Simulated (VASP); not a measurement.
# NbSiN3 (P2_1) in VASP: phonons with PBE

Aim: the phonons of NbSiN3 with PBE.

Everything below comes from runs of VASP 6.6.1. Logs are shortened: lines on timing, memory, paths and dates and some standing lists are left out, and cuts for length are marked.

## 1. The crystal as given

Symmetry: P2_1, No. 4, monoclinic system. Conventional cell: a = 5.745 Å, b = 5.158 Å, c = 5.864 Å, α = 90.00°, β = 117.80°, γ = 90.00°. Nb (site symmetry 1) is surrounded by 4 N at 1.81 to 2.02 Å. Si (site symmetry 1) is surrounded by 4 N at 1.70 to 1.77 Å. Around N (site symmetry 1) lie 1 Si at 1.70 Å and 1 Nb at 1.81 Å. N (site symmetry 1) is surrounded by 1 Si at 1.77 Å and 2 Nb at 1.98 to 2.02 Å. N (site symmetry 1) has 2 Si at 1.76 Å and 1 Nb at 2.01 Å as nearest neighbours.

The cell was built by a generator and needn't be a form met in nature.

## 2. Phonons, PBE

POSCAR

```
NbSiN3
1.0
    5.7446080000      0.0000000000      0.0000000000
    0.0000000000      5.1577800000      0.0000000000
   -2.7349780000      0.0000000000      5.1875140000
Nb Si N
2 2 6
Direct
    0.5163240000      0.7839360000      0.1856180000
    0.4836760000      0.2839360000      0.8143820000
    0.1604840000      0.7836070000      0.5211440000
    0.8395160000      0.2836070000      0.4788560000
    0.2857660000      0.7385740000      0.3122660000
    0.3848690000      0.6502430000      0.8219790000
    0.8625470000      0.6135930000      0.4156360000
    0.7142340000      0.2385740000      0.6877340000
    0.1374530000      0.1135930000      0.5843640000
    0.6151310000      0.1502430000      0.1780210000
```

INCAR.step1

```
SYSTEM = NbSiN3
PREC = Accurate
ENCUT = 520
EDIFF = 1E-8
ISMEAR = 0
SIGMA = 0.03
LREAL = .FALSE.
LASPH = .TRUE.
NELM = 80
ALGO = Normal
ISIF = 3
LWAVE = .FALSE.
LCHARG = .FALSE.
GGA = PE
KPAR = 8
IBRION = 2
NSW = 40
EDIFFG = -0.002
```

INCAR.step2

```
SYSTEM = NbSiN3
PREC = Accurate
ENCUT = 520
EDIFF = 1E-8
ISMEAR = 0
SIGMA = 0.03
LREAL = .FALSE.
LASPH = .TRUE.
NELM = 80
ALGO = Normal
ISIF = 2
LWAVE = .FALSE.
LCHARG = .FALSE.
GGA = PE
KPAR = 8
IBRION = 6
NFREE = 2
POTIM = 0.015
NSW = 1
```

KPOINTS

```
regular mesh
0
G
  5 5 5
  0 0 0
```

Potentials or basis: VASP PAW PBE potentials, release 64 (Nb_sv, Si, N).

Launch:

```console
$ cat potpaw_PBE.64/Nb_sv/POTCAR potpaw_PBE.64/Si/POTCAR potpaw_PBE.64/N/POTCAR > POTCAR
$ cp INCAR.step1 INCAR
$ mpirun -np 8 vasp_std > vasp.out
$ cp CONTCAR POSCAR
$ cp INCAR.step2 INCAR
$ mpirun -np 8 vasp_std > vasp.out
```

OUTCAR:

```text
SYSTEM = NbSiN3
   PREC = Accurate
   ENCUT = 520
   EDIFF = 1E-8
   ISMEAR = 0
   LREAL = .FALSE.
   LASPH = .TRUE.
   NELM = 80
   ISIF = 2
   GGA = PE
   IBRION = 6
   NFREE = 2
   POTIM = 0.015
   NSW = 1

 ion  position               nearest neighbor table
   1  0.516  0.784  0.186-   5 1.81  10 1.98   7 2.01   6 2.02
   2  0.484  0.284  0.814-   8 1.81   6 1.98   9 2.01  10 2.02
   3  0.161  0.784  0.521-   5 1.70   7 1.76   9 1.76   6 1.77   4 3.11   4 3.11
   4  0.839  0.284  0.479-   8 1.70   9 1.76   7 1.76  10 1.77   3 3.11   3 3.11
   5  0.286  0.739  0.313-   3 1.70   1 1.81
   6  0.385  0.650  0.822-   3 1.77   2 1.98   1 2.02
   7  0.863  0.614  0.415-   3 1.76   4 1.76   1 2.01
   8  0.714  0.239  0.687-   4 1.70   2 1.81
   9  0.137  0.114  0.585-   4 1.76   3 1.76   2 2.01
  10  0.615  0.150  0.178-   4 1.77   1 1.98   2 2.02

  LATTYP: Found a simple monoclinic cell.
 ALAT       =     5.7442948734
 B/A-ratio  =     0.8979872678
 C/A-ratio  =     1.0210503900
 COS(beta)  =    -0.4659285263

  Lattice vectors:

 A1 = (   5.7442947604,   0.0000000000,   0.0011396302)
 A2 = (   0.0000000000,   5.1583036590,   0.0000000000)
 A3 = (  -2.7338003010,   0.0000000000,   5.1891306871)

Analysis of symmetry for initial positions (statically):
=====================================================================
 Subroutine PRICEL returns:
 Original cell was already a primitive cell.

 Routine SETGRP: Setting up the symmetry group for a
 simple monoclinic supercell.

 Subroutine GETGRP returns: Found  2 space group operations
 (whereof  1 operations were pure point group operations)
 out of a pool of  4 trial point group operations.

The static configuration has the point symmetry C_1 .
 The point group associated with its full space group is C_2 .

Analysis of symmetry for dynamics (positions and initial velocities):
=====================================================================
 Subroutine PRICEL returns:
 Original cell was already a primitive cell.

 Routine SETGRP: Setting up the symmetry group for a
 simple monoclinic supercell.

 Subroutine GETGRP returns: Found  2 space group operations
 (whereof  1 operations were pure point group operations)
 out of a pool of  4 trial point group operations.

The dynamic configuration has the point symmetry C_1 .
 The point group associated with its full space group is C_2 .

 Subroutine INISYM returns: Found  2 space group operations
 (whereof  1 operations are pure point group operations),
 and found     1 'primitive' translations

----------------------------------------------------------------------------------------

                                     Primitive cell

  volume of cell :     153.7743

  direct lattice vectors                    reciprocal lattice vectors
     5.744294760  0.000000000  0.001139630     0.174067581  0.000000000  0.091704378
     0.000000000  5.158303659  0.000000000     0.000000000  0.193862181  0.000000000
    -2.733800301  0.000000000  5.189130687    -0.000038228  0.000000000  0.192690366

  length of vectors
     5.744294873  5.158303659  5.865214521     0.196746577  0.193862181  0.192690370

  position of ions in fractional coordinates (direct lattice)
     0.516491725  0.783910526  0.185685609
     0.483508275  0.283910526  0.814314391
     0.160613824  0.783609885  0.521398381
     0.839386176  0.283609885  0.478601619
     0.286275534  0.738723400  0.312791035
     0.384708470  0.650153140  0.822153758
     0.862646891  0.613556049  0.415483843
     0.713724466  0.238723400  0.687208965
     0.137353109  0.113556049  0.584516157
     0.615291530  0.150153140  0.177846242

  ion indices of the primitive-cell ions
   primitive index   ion index
                 1           1
                 2           2
                 3           3
                 4           4
                 5           5
                 6           6
                 7           7
                 8           8
                 9           9
                10          10

----------------------------------------------------------------------------------------

 KPOINTS: regular mesh

Automatic generation of k-mesh.
 Grid dimensions read from file:
 generate k-points for:    5    5    5
[... 58 lines left out ...]
   ISPIN  =      1    spin polarized calculation?
   LNONCOLLINEAR =      F non collinear calculations
   LSORBIT =      F    spin-orbit coupling
   LASPH  =      T    aspherical Exc in radial PAW
   ENCUT  =  520.0 eV  38.22 Ry    6.18 a.u.  10.68  9.59 10.91*2*pi/ulx,y,z
   NELM   =     80;   NELMIN=  2; NELMDL=  0     # of ELM steps
   EDIFF  = 0.1E-07   stopping-criterion for ELM
   LREAL  =      F    real-space projection
   EDIFFG = 0.1E-06   stopping-criterion for IOM
   NSW    =    157    number of steps for IOM
   IBRION =      6    ionic relax: 0-MD 1-quasi-New 2-CG
   NFREE  =      2    steps in history (QN), initial steepest desc. (CG)
   ISIF   =      2    stress and relaxation
   ISYM   =      2    0-nonsym 1-usesym 2-fastsym
   POTIM  = 0.0150    time-step for ionic-motion
   TEBEG  =    0.0;   TEEND  =   0.0 temperature during run
   PSTRESS=    0.0 pullay stress
   NELECT =      64.0000    total number of electrons
   NUPDOWN=      -1.0000    fix difference up-down
   EMIN   =  10.00;   EMAX   =-10.00  energy-range for DOS
   EFERMI =   0.00;   METHOD = LEGACY
   ISMEAR =     0;   SIGMA  =   0.03  broadening in eV -4-tet -1-fermi 0-gaus
   EFERMI_NEDOS =   21; number of points for ismear=-14 and -15
   IALGO  =     38    algorithm
   IMIX   =      4    mixing-type and parameters
     AMIX     =   0.40;   BMIX     =  1.00
     AMIX_MAG =   1.60;   BMIX_MAG =  1.00
  volume/ion in A,a.u.               =      15.38       103.77
  Fermi-wavevector in a.u.,A,eV,Ry     =   1.222288  2.309790 20.326946  1.493988
  Thomas-Fermi vector in A             =   2.357440
   LORBIT       =      0    0 simple, 1 ext, 2 COOP (PROOUT), +10 PAW based schemes
   GGA     = PE    functional components
   LHFCALC =     F    Hartree Fock is set to
   AEXX    =    0.0000 exact exchange contribution
   IVDW    =     0    specifies the selected vdW correction
   LEPSILON=     F    determine dielectric tensor
   LRPA    =     F    only Hartree local field effects (RPA)
 finite differences with symmetry
 non-spin polarized calculation
 Gauss-broadening in eV      SIGMA  =   0.03
  energy-cutoff  :      520.00
  volume of cell :      153.77
 maximum number of plane-waves:      4154
 NGX is ok and might be reduce to    48
   NGX = 21   NGY = 19   NGZ = 21

--------------------------------------- Ionic step        1  -------------------------------------------

 number of electron      64.0000000 magnetization

 Free energy of the ion-electron system (eV)
  ---------------------------------------------------
  ext. energy  EPLUGINS =         0.00000000
  ---------------------------------------------------
  free energy    TOTEN  =       -89.24445273 eV

  energy without entropy =      -89.24445273  energy(sigma->0) =      -89.24445273

------------------------ aborting loop because EDIFF is reached ----------------------------------------

  FORCE on cell =-STRESS in cart. coord.  units (eV):
  Direction    XX          YY          ZZ          XY          YZ          ZX
  --------------------------------------------------------------------------------------
  -------------------------------------------------------------------------------------
  Total       -0.0034946     -0.0020100     -0.0056986      0.0000000      0.0000000      0.0026395
  in kB       -0.0364107     -0.0209427     -0.0593743      0.0000000      0.0000000      0.0275009
  external PRESSURE =      -0.0389093 kB  Pullay stress =       0.0000000 kB
[... 113 lines left out ...]
  FREE ENERGIE OF THE ION-ELECTRON SYSTEM (eV)
  ---------------------------------------------------
  free  energy   TOTEN  =       -89.2397779029 eV

  energy  without entropy=      -89.2397779029  energy(sigma->0) =      -89.23977790

[... ionic steps 4 to 28 ...]

--------------------------------------- Ionic step       29  -------------------------------------------

 number of electron      64.0000000 magnetization

------------------------ aborting loop because EDIFF is reached ----------------------------------------
[... 83 lines left out ...]
--------------------------------------- Ionic step       31  -------------------------------------------

 number of electron      63.9999999 magnetization

 Free energy of the ion-electron system (eV)
  ---------------------------------------------------
  ext. energy  EPLUGINS =         0.00000000
  ---------------------------------------------------
  free energy    TOTEN  =       -89.24308833 eV

  energy without entropy =      -89.24308833  energy(sigma->0) =      -89.24308833

 E-fermi :   3.7086     XC(G=0):  -9.3138

 val. band max:        3.5844783491   @ k =   0.0000   0.0000   0.0000
 cond. band min:       5.3456929727   @ k =   0.0000   0.0000   0.0000
 fundamental gap:      1.7612146236
 Fermi energy:         3.7085616649

 k-point     1 :       0.0000    0.0000    0.0000
  band No.  band energies     occupation
      1     -51.1900      2.00000
      2     -51.1629      2.00000
      3     -27.5340      2.00000
      4     -27.4449      2.00000
      5     -27.3827      2.00000
      6     -27.3537      2.00000
[... 973 lines left out ...]
     37       7.8910      0.00000
     38       8.3153      0.00000

 [... further k-points ...]

------------------------ aborting loop because EDIFF is reached ----------------------------------------

  FORCE on cell =-STRESS in cart. coord.  units (eV):
  Direction    XX          YY          ZZ          XY          YZ          ZX
  --------------------------------------------------------------------------------------
  -------------------------------------------------------------------------------------
  Total        0.0438782      0.0122657      0.0283282     -0.0858878     -0.0209046      0.0232807
  in kB        0.4571678      0.1277967      0.2951526     -0.8948664     -0.2178050      0.2425619
  external PRESSURE =       0.2933723 kB  Pullay stress =       0.0000000 kB
[... 25 lines left out ...]
  FREE ENERGIE OF THE ION-ELECTRON SYSTEM (eV)
  ---------------------------------------------------
  free  energy   TOTEN  =       -89.2430883253 eV

  energy  without entropy=      -89.2430883252  energy(sigma->0) =      -89.24308833

 INTERNAL STRAIN TENSORS FROM DISPLACED ATOMS
 ============================================

 INTERNAL STRAIN TENSOR FOR ION    1 for displacements in x,y,z  (eV/Angst):
          X           Y           Z          XY          YZ          ZX
  --------------------------------------------------------------------------------
  x   -37.25476    14.01168     1.44258    -7.75374    -1.76179    28.20059
  y    -8.02136    22.17102   -10.33403    13.19824    -0.54202    -3.96634
  z    28.58175    -3.52764   -11.12715     0.27303   -13.53101     1.22833
[... 8 lines left out ...]
 INTERNAL STRAIN TENSOR FOR ION   10 for displacements in x,y,z  (eV/Angst):
          X           Y           Z          XY          YZ          ZX
  --------------------------------------------------------------------------------
  x     0.36561    -2.29812     3.64591    -0.54436     2.62885     2.10775
  y    -4.17687   -17.80626     7.98895    -1.80894     2.75123     3.44977
  z    -3.24205    -1.44194     4.93265     1.52922    12.75621     5.14237

 Eigenvectors and eigenvalues of the dynamical matrix
   1 f  =   32.084266 THz   201.591386 2PiTHz 1070.215902 cm-1   132.689801 meV
   2 f  =   32.033378 THz   201.271652 2PiTHz 1068.518486 cm-1   132.479348 meV
   3 f  =   26.046710 THz   163.656303 2PiTHz  868.824714 cm-1   107.720487 meV
   4 f  =   25.646453 THz   161.141418 2PiTHz  855.473598 cm-1   106.065160 meV
   5 f  =   23.358775 THz   146.767510 2PiTHz  779.164856 cm-1    96.604087 meV
   6 f  =   23.064359 THz   144.917643 2PiTHz  769.344214 cm-1    95.386483 meV
[... 19 lines left out ...]
  26 f  =    4.854953 THz    30.504567 2PiTHz  161.943786 cm-1    20.078461 meV
  27 f  =    4.227300 THz    26.560912 2PiTHz  141.007565 cm-1    17.482702 meV
  28 f/i=    0.001970 THz     0.012379 2PiTHz    0.065716 cm-1     0.008148 meV
  29 f/i=    0.003040 THz     0.019101 2PiTHz    0.101405 cm-1     0.012573 meV
  30 f/i=    0.004554 THz     0.028615 2PiTHz    0.151913 cm-1     0.018835 meV

 ELASTIC MODULI CONTR FROM IONIC RELAXATION (kBar)
 Direction    XX          YY          ZZ          XY          YZ          ZX
 --------------------------------------------------------------------------------
 XX       -1753.4472     57.0778   -301.7053     -0.0000      0.0000    428.7211
 YY          57.0778  -1654.7326   -332.0367     -0.0000      0.0000   -192.1644
 ZZ        -301.7053   -332.0367  -1094.5867     -0.0000     -0.0000    -69.1203
 XY           0.0000     -0.0000     -0.0000   -290.5773    -19.5795     -0.0000
 YZ          -0.0000     -0.0000     -0.0000    -19.5795   -277.8256      0.0000
 ZX         428.7211   -192.1644    -69.1203     -0.0000      0.0000   -915.7724
 --------------------------------------------------------------------------------
```

Wall time 27 min (8 MPI ranks of Intel Xeon Platinum 8559C (Emerald Rapids), shared host); peak memory 0.73 GiB.

What came out:

```yaml
Highest_phonon_frequency_at_Γ_LO-TO_splitting_left_out: 1070 cm⁻¹
```

Phonon frequencies in cm⁻¹ (negative: imaginary):
| q point | frequencies |
| --- | --- |
| (0.000, 0.000, 0.000) | 0 0 0 141 162 178 181 230 260 282 307 325 327 392 393 435 468 545 558 566 609 636 687 740 769 779 855 869 1069 1070 |
